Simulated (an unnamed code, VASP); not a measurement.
# HfO2 in two plane-wave programs

One calculation is typed for both programs; each brings its own data sets. How far apart do they land? The cell is generated by rule, not measured, and may not be a known phase. The cell is taken from a series of runs on this material, whose earlier steps may have relaxed, scaled, displaced or heated it; both programs get it as it stands.

Method: plane waves, with VASP 6.6.1 beside it; PBEsol, in the unnamed code.

The structure was built from a prototype and need not be the compound's stable phase.

### 1. The starting structure

It takes space group P-3m1 (No. 164, trigonal). Conventional cell: a = 3.090 Å, b = 3.090 Å, c = 5.361 Å, α = 90.00°, β = 90.00°, γ = 120.00°. Nearest to Hf lie 6 O at 2.06 Å. O has 3 Hf at 2.06 Å nearest. Farther neighbours and most contacts between anions are not listed.

### 2. VASP: zone-centre phonons, PBEsol

Second derivatives magnify differences that forces hide, and they need a tight electronic threshold.

Lines of VASP's logs that name or quote its potential files are left out.

The input, INCAR:

```
SYSTEM = HfO2
PREC = Accurate
ENCUT = 600
EDIFF = 1E-08
NELM = 120
ISMEAR = 0
SIGMA = 0.01
LREAL = .FALSE.
ALGO = Normal
GGA = PS
NBANDS = 17
LASPH = .TRUE.
LORBIT = 11
LWAVE = .FALSE.
LCHARG = .FALSE.
ISIF = 2
IBRION = 8
LEPSILON = .TRUE.
GGA_COMPAT = .FALSE.
EFERMI = MIDGAP
KPAR = 2
```

The input, POSCAR:

```
HfO2
1.0
    3.0903105248      0.0000000000      0.0000000000
   -1.5451552624      2.6762874200      0.0000000000
    0.0000000000      0.0000000000      5.3605815514
Hf O
1 2
Direct
    0.0000000000      0.0000000000      0.0000000000
    0.3333333333      0.6666666667      0.1917172164
    0.6666666667      0.3333333333      0.8082827836
```

The input, KPOINTS:

```
Automatic mesh
0
Gamma
9 9 4
0 0 0
```

Potentials, in the order of the species: Hf_pv and O (PBE family, release 64).

On the command line:

```bash
$ mpirun -np 2 vasp_std
```

Numbers of over 12 decimals in the logs are rounded to 6 here.

The program printed:

```text
[banner, memory and clock lines left out]
running    2 mpi-ranks, on    1 nodes
 distrk:  each k-point on    1 cores,    2 groups
 distr:  one band on    1 cores,    1 groups

 POSCAR found type information on POSCAR HfO
 POSCAR found :  2 types and       3 ions
|                                                                             |
|               ----> ADVICE to this user running VASP <----                  |
|                                                                             |
|     You enforced a specific xc type in the INCAR file but a different       |
|     [... a line on the potential file left out ...]
|     I HOPE YOU KNOW WHAT YOU ARE DOING!                                     |
|                                                                             |

 LDA part: xc-table for (Slater+PW92), standard interpolation
 POSCAR, INCAR and KPOINTS ok, starting setup
 FFT: planning ... GRIDC
 FFT: planning ... GRID_SOFT
 FFT: planning ... GRID
 WAVECAR not read
 entering main loop
       N       E                     dE             d eps       ncg     rms          rms(c)
DAV:   1     0.119927571650E+03    0.11993E+03   -0.13566E+04  1462   0.138E+03
DAV:   2    -0.295900332033E+02   -0.14952E+03   -0.14513E+03  1918   0.318E+02
DAV:   3    -0.352878380638E+02   -0.56978E+01   -0.56807E+01  1792   0.586E+01
DAV:   4    -0.353362250313E+02   -0.48387E-01   -0.48370E-01  2023   0.585E+00
DAV:   5    -0.353368368463E+02   -0.61182E-03   -0.61177E-03  1823   0.592E-01    0.679E+01
DAV:   6    -0.310384026210E+02    0.42984E+01   -0.21048E+01  1614   0.324E+01    0.556E+01
DAV:   7    -0.308946926375E+02    0.14371E+00   -0.16068E+00  1613   0.999E+00    0.242E+01
DAV:   8    -0.308525400171E+02    0.42153E-01   -0.23090E-01  2042   0.368E+00    0.357E+00
DAV:   9    -0.308476450251E+02    0.48950E-02   -0.20036E-02  1739   0.131E+00    0.253E+00
DAV:  10    -0.308483141001E+02   -0.66907E-03   -0.31946E-03  1735   0.457E-01    0.842E-01
DAV:  11    -0.308482154070E+02    0.98693E-04   -0.28135E-04  1751   0.149E-01    0.359E-02
DAV:  12    -0.308482927083E+02   -0.77301E-04   -0.67368E-05  1679   0.581E-02    0.745E-02
DAV:  13    -0.308482980275E+02   -0.53191E-05   -0.50932E-06  1958   0.179E-02    0.349E-02
DAV:  14    -0.308482985674E+02   -0.53996E-06   -0.92511E-07  1670   0.699E-03    0.125E-02
DAV:  15    -0.308482985747E+02   -0.73146E-08   -0.91513E-08  1968   0.214E-03
   1 F= -.30848299E+02 E0= -.30848299E+02  d E =0.000000E+00
 Linear response reoptimize wavefunctions to high precision
DAV:   1    -0.308482985755E+02   -0.74533E-09   -0.69348E-09  1655   0.680E-04
DAV:   2    -0.308482985756E+02   -0.94587E-10   -0.39156E-10  1636   0.145E-04
 Linear response G [H, r] |phi>, progress :
  Direction:   1
       N       E                     dE             d eps       ncg     rms
RMM:   1    -0.948264587073E+02   -0.94826E+02    0.84681E+02  2173   0.194E+02
RMM:   2    -0.883959714016E+02    0.64305E+01   -0.23845E+01  2414   0.334E+01
RMM:   3    -0.884496024894E+02   -0.53631E-01   -0.82494E-01  2872   0.450E+00
RMM:   4    -0.884534261691E+02   -0.38237E-02   -0.57460E-02  3086   0.110E+00
RMM:   5    -0.884536166199E+02   -0.19045E-03   -0.46662E-03  2992   0.259E-01
RMM:   6    -0.884537016960E+02   -0.85076E-04   -0.27488E-04  3048   0.699E-02
RMM:   7    -0.884537112266E+02   -0.95306E-05    0.89233E-05  3035   0.227E-02
RMM:   8    -0.884537125693E+02   -0.13427E-05    0.78829E-05  3077   0.108E-02
RMM:   9    -0.884537098316E+02    0.27378E-05    0.19647E-04  2915   0.761E-03
RMM:  10    -0.884537104572E+02   -0.62568E-06   -0.47102E-05  2816   0.671E-03
RMM:  11    -0.884537087996E+02    0.16576E-05   -0.22830E-04  2582   0.647E-03
RMM:  12    -0.884537115264E+02   -0.27268E-05   -0.71973E-04  2421   0.638E-03
RMM:  13    -0.884537121365E+02   -0.61005E-06   -0.79298E-05  2363   0.629E-03
 Linear response G [H, r] |phi>, progress :
  Direction:   2
       N       E                     dE             d eps       ncg     rms
RMM:   1    -0.934971120659E+02   -0.93497E+02    0.84859E+02  2130   0.192E+02
RMM:   2    -0.890769224816E+02    0.44202E+01   -0.23994E+01  2440   0.333E+01
RMM:   3    -0.891290806013E+02   -0.52158E-01   -0.82542E-01  2857   0.449E+00
RMM:   4    -0.891325537645E+02   -0.34732E-02   -0.63402E-02  3099   0.112E+00
RMM:   5    -0.891325086802E+02    0.45084E-04   -0.65964E-03  2991   0.273E-01
RMM:   6    -0.891324930342E+02    0.15646E-04   -0.79679E-04  3078   0.801E-02
RMM:   7    -0.891324899392E+02    0.30950E-05   -0.18930E-04  3016   0.271E-02
RMM:   8    -0.891324908000E+02   -0.86080E-06    0.10644E-03  3074   0.128E-02
RMM:   9    -0.891324932024E+02   -0.24024E-05    0.28745E-03  2936   0.848E-03
RMM:  10    -0.891324943612E+02   -0.11588E-05    0.18163E-03  2803   0.704E-03
[...]
RMM:   4    -0.169569366329E+00    0.15151E-01   -0.54079E-02  2475   0.135E+00    0.370E-01
RMM:   5    -0.168302230185E+00    0.12671E-02   -0.12735E-02  2549   0.617E-01    0.255E-01
RMM:   6    -0.171081583107E+00   -0.27794E-02   -0.18784E-03  2675   0.215E-01    0.144E-01
RMM:   7    -0.174084340334E+00   -0.30028E-02   -0.76228E-04  2470   0.167E-01    0.202E-02
RMM:   8    -0.174471770530E+00   -0.38743E-03   -0.12525E-04  2520   0.464E-02    0.191E-02
[...]
N       E                     dE             d eps       ncg     rms          rms(c)
RMM:   1    -0.277385645892E+00   -0.27739E+00    0.23975E+00  1890   0.991E+00
RMM:   2    -0.268120857460E+00    0.92648E-02   -0.34777E-02  2226   0.135E+00    0.533E-01
RMM:   3    -0.266521290212E+00    0.15996E-02   -0.11842E-03  2563   0.222E-01    0.300E-01
RMM:   4    -0.265501992833E+00    0.10193E-02   -0.36813E-04  2891   0.123E-01    0.153E-01
RMM:   5    -0.265122590363E+00    0.37940E-03   -0.21423E-04  2871   0.966E-02    0.285E-02
RMM:   6    -0.265156923318E+00   -0.34333E-04   -0.13349E-05  2917   0.217E-02    0.301E-02
RMM:   7    -0.265183920423E+00   -0.26997E-04   -0.20058E-06  2852   0.824E-03    0.215E-02
RMM:   8    -0.265192373894E+00   -0.84535E-05   -0.21066E-08  2934   0.338E-03    0.970E-03
RMM:   9    -0.265195582684E+00   -0.32088E-05   -0.70365E-06  2755   0.263E-03    0.162E-03
RMM:  10    -0.265195450841E+00    0.13184E-06   -0.81068E-06  3279   0.838E-04    0.660E-04
RMM:  11    -0.265196194655E+00   -0.74381E-06   -0.37520E-06  2885   0.485E-04    0.282E-04
RMM:  12    -0.265196196876E+00   -0.22207E-08   -0.16155E-06  3064   0.244E-04    0.206E-04
RMM:  13    -0.265196272572E+00   -0.75696E-07   -0.11521E-06  3036   0.201E-04    0.128E-05
RMM:  14    -0.265196289775E+00   -0.17204E-07   -0.46785E-07  3252   0.179E-04    0.868E-06
[...]
RMM:  18    -0.265196235854E+00    0.24598E-08    0.39909E-07  2639   0.167E-04    0.124E-06
RMM:  19    -0.265196247548E+00   -0.11693E-07    0.33668E-07  2607   0.167E-04    0.105E-06
RMM:  20    -0.265196251262E+00   -0.37141E-08    0.29810E-07  2587   0.167E-04    0.546E-07
RMM:  21    -0.265196244933E+00    0.63292E-08    0.43837E-07  2596   0.167E-04    0.202E-07
RMM:  22    -0.265196251070E+00   -0.61373E-08    0.36333E-07  2608   0.167E-04    0.220E-07
RMM:  23    -0.265196251592E+00   -0.52261E-09    0.41843E-07  2623   0.167E-04    0.182E-07
RMM:  24    -0.265196251964E+00   -0.37164E-09    0.37893E-07  2604   0.167E-04    0.220E-07
RMM:  25    -0.265196251602E+00    0.36247E-09    0.42333E-07  2609   0.167E-04    0.191E-07
 first order change of Fermi-energy  -0.17051E-05
 force on displaced ion       1 direction 3 :  -0.000   0.000 -26.612
 Born effective charge ion    1 direction 3 :   0.000  -0.000   1.995
 Linear response progress:
  Degree of freedom:   3/  4
       N       E                     dE             d eps       ncg     rms          rms(c)
RMM:   1    -0.362218251632E+00   -0.36222E+00    0.31294E-01 13018   0.392E+00
RMM:   2    -0.358930371834E+00    0.32879E-02   -0.67466E-03  8963   0.597E-01    0.980E-01
RMM:   3    -0.360228990513E+00   -0.12986E-02   -0.65608E-04  8538   0.175E-01    0.581E-01
RMM:   4    -0.362602925908E+00   -0.23739E-02   -0.69848E-04  8516   0.184E-01    0.406E-02
RMM:   5    -0.362330987819E+00    0.27194E-03   -0.30185E-05  9121   0.348E-02    0.311E-02
RMM:   6    -0.362235938165E+00    0.95050E-04   -0.26074E-06  9467   0.108E-02    0.234E-02
RMM:   7    -0.362226576278E+00    0.93619E-05   -0.33033E-07  9427   0.352E-03    0.796E-03
RMM:   8    -0.362219882258E+00    0.66940E-05   -0.47818E-08  9760   0.110E-03    0.307E-03
RMM:   9    -0.362223848589E+00   -0.39663E-05   -0.77805E-09 10337   0.605E-04    0.930E-04
RMM:  10    -0.362223134286E+00    0.71430E-06    0.10644E-07 10323   0.358E-04    0.660E-05
RMM:  11    -0.362223114319E+00    0.19967E-07   -0.13417E-07 10982   0.230E-04    0.514E-05
RMM:  12    -0.362223115288E+00   -0.96886E-09   -0.10974E-07 10922   0.210E-04    0.156E-05
RMM:  13    -0.362223126744E+00   -0.11456E-07   -0.12746E-07 10899   0.203E-04    0.129E-05
RMM:  14    -0.362223121760E+00    0.49838E-08   -0.69283E-08  9999   0.201E-04    0.926E-07
 first order change of Fermi-energy  -0.42284E-04
 force on displaced ion       2 direction 1 : -11.413   0.001   0.002
 Born effective charge ion    2 direction 1 :  -2.959  -0.000  -0.000
 Linear response progress:
  Degree of freedom:   4/  4
       N       E                     dE             d eps       ncg     rms          rms(c)
RMM:   1    -0.383521080814E+00   -0.38352E+00    0.28947E-01  3397   0.380E+00
RMM:   2    -0.378185655578E+00    0.53354E-02   -0.63516E-03  2248   0.556E-01    0.906E-01
RMM:   3    -0.378961099648E+00   -0.77544E-03   -0.11224E-03  2361   0.199E-01    0.562E-01
RMM:   4    -0.380732294002E+00   -0.17712E-02   -0.10702E-03  2286   0.204E-01    0.417E-02
RMM:   5    -0.380398168148E+00    0.33413E-03   -0.53838E-05  2297   0.427E-02    0.300E-02
RMM:   6    -0.380169052548E+00    0.22912E-03   -0.10696E-05  2483   0.241E-02    0.120E-02
RMM:   7    -0.380180293687E+00   -0.11241E-04   -0.62721E-07  2613   0.334E-03    0.827E-03
RMM:   8    -0.380185969048E+00   -0.56754E-05   -0.28027E-07  2420   0.292E-03    0.154E-03
RMM:   9    -0.380187594346E+00   -0.16253E-05   -0.42834E-08  2516   0.915E-04    0.294E-04
RMM:  10    -0.380187452152E+00    0.14219E-06    0.17907E-07  2595   0.447E-04    0.306E-04
RMM:  11    -0.380187459348E+00   -0.71960E-08    0.10856E-07  2743   0.208E-04    0.240E-04
RMM:  12    -0.380187769915E+00   -0.31057E-06    0.92876E-08  2593   0.244E-04    0.117E-04
RMM:  13    -0.380187738487E+00    0.31428E-07    0.11167E-07  2892   0.164E-04    0.372E-05
RMM:  14    -0.380187739777E+00   -0.12895E-08    0.13580E-07  2806   0.154E-04    0.328E-05
RMM:  15    -0.380187721993E+00    0.17784E-07    0.14434E-07  2764   0.154E-04    0.573E-05
RMM:  16    -0.380187710909E+00    0.11084E-07    0.13304E-07  2747   0.155E-04    0.147E-04
RMM:  17    -0.380187671742E+00    0.39167E-07    0.11692E-07  2893   0.159E-04    0.243E-04
RMM:  18    -0.380187686948E+00   -0.15206E-07    0.10999E-07  2909   0.157E-04    0.129E-04
RMM:  19    -0.380187708890E+00   -0.21942E-07    0.12158E-07  2886   0.157E-04    0.346E-05
RMM:  20    -0.380187714990E+00   -0.60999E-08    0.13818E-07  2907   0.153E-04    0.915E-06
RMM:  21    -0.380187716435E+00   -0.14455E-08    0.12169E-07  2850   0.152E-04    0.141E-06
RMM:  22    -0.380187716252E+00    0.18370E-09    0.12777E-07  2618   0.152E-04    0.672E-07
RMM:  23    -0.380187716003E+00    0.24845E-09    0.11561E-07  2556   0.152E-04    0.160E-07
RMM:  24    -0.380187715892E+00    0.11152E-09    0.12611E-07  2538   0.152E-04    0.594E-08
 first order change of Fermi-energy  -0.16665E+01
 force on displaced ion       2 direction 3 :  -0.000  -0.000 -16.712
 Born effective charge ion    2 direction 3 :   0.000  -0.000  -0.998
 Born effective charges drift removed
 Linear response finished
```

(Part 1 of 3 ends here.)

[Lines on the potential files, build, host, timing and source positions are cut from VASP's logs without a mark.]

[Logs are printed without paths, hosts, clocks, repeated set-up lines and the standing remarks that a program may print on its own settings, such as how far it seeks lower states.]

[Hosts, paths, dates, database ids (printed as entryN), source tags and the programs' standing remarks are cut or masked in the printed files.]

[VASP runs that did not converge can be left out without a line of their own.]
